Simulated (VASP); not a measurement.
## LuBe: relaxation of cell and atoms with PBE

LuBe:

```xyz
2
Lattice="3.3162 0.0000 0.0000 0.0000 3.3162 0.0000 0.0000 0.0000 3.3162" Properties=species:S:1:pos:R:3 pbc="T T T"
Lu    0.0000    0.0000    0.0000
Be    1.6581    1.6581    1.6581
```

The cell was built by a generator and needn't be a form met in nature.

The cell isn't the ideal one: species swapped into the MgNi type (Pm-3m, No. 221).

```
Program                : VASP 6.6.1
Task                   : relaxation of cell and atoms
Functional             : PBE
Potentials or basis    : VASP PAW PBE potentials, release 64 (Lu, Be)
Cutoff                 : 600 eV
k mesh                 : 16 × 16 × 16
Occupations            : gaussian, width 0.1 eV
Spin                   : no spin polarisation
Dipole correction      : no
Further INCAR settings : ALGO = Fast; EDIFF = 1e-06; IBRION = 2; EDIFFG = -0.01; NSW = 100; ISIF = 3
```

| Quantity | Value |
| --- | --- |
| Relaxed volume | 18.39 Å³/atom |
| Relaxed cell | a = 3.326 Å, b = 3.326 Å, c = 3.326 Å, α = 90.00°, β = 90.00°, γ = 90.00° |
| Space group after relaxing (to 0.05 Å) | Pm-3m (No. 221) |
| Energy gained by relaxing | 0.2 meV/atom |
| Ionic steps | 2 |
| Pressure after relaxing | 0.1 GPa |
| Band gap on the k mesh | none (metal or under the smearing width) |

Step by step:
```tsv
step	energy change (eV)	largest force (eV/Å)	pressure (GPa)	volume (Å³)
1	0.0000	0.0000	0.52	36.47
2	-0.0004	0.0000	0.08	36.78
```

Final structure:
```
CELL_PARAMETERS angstrom
3.32570 0.00000 0.00000
0.00000 3.32570 0.00000
0.00000 0.00000 3.32570
ATOMIC_POSITIONS crystal
Lu 0.00000 0.00000 0.00000
Be 0.50000 0.50000 0.50000
```

Levels at points of the mesh, in eV from the Fermi level:
```tsv
k point	band 10	band 11	band 12	band 13	band 14	band 15	band 16	band 17
(0.00, 0.00, 0.00)	-4.63	-4.63	-4.60	0.03	0.03	4.42	4.42	4.42
(0.50, 0.00, 0.00)	-4.58	-4.58	-4.11	-3.09	1.01	1.80	1.80	6.69
(0.50, 0.50, 0.00)	-4.59	-4.58	-3.31	-0.29	-0.29	-0.15	3.66	3.67
(0.50, 0.50, 0.50)	-4.60	-4.60	-2.10	-2.10	-2.10	1.88	5.95	5.95
```

It took 4.3 min on 1 thread of Intel(R) Xeon(R) Platinum 8488C (Sapphire Rapids), with other jobs on the host, peak memory 0.29 GiB.

The run has no spin-orbit coupling, so splittings on Lu are missing.
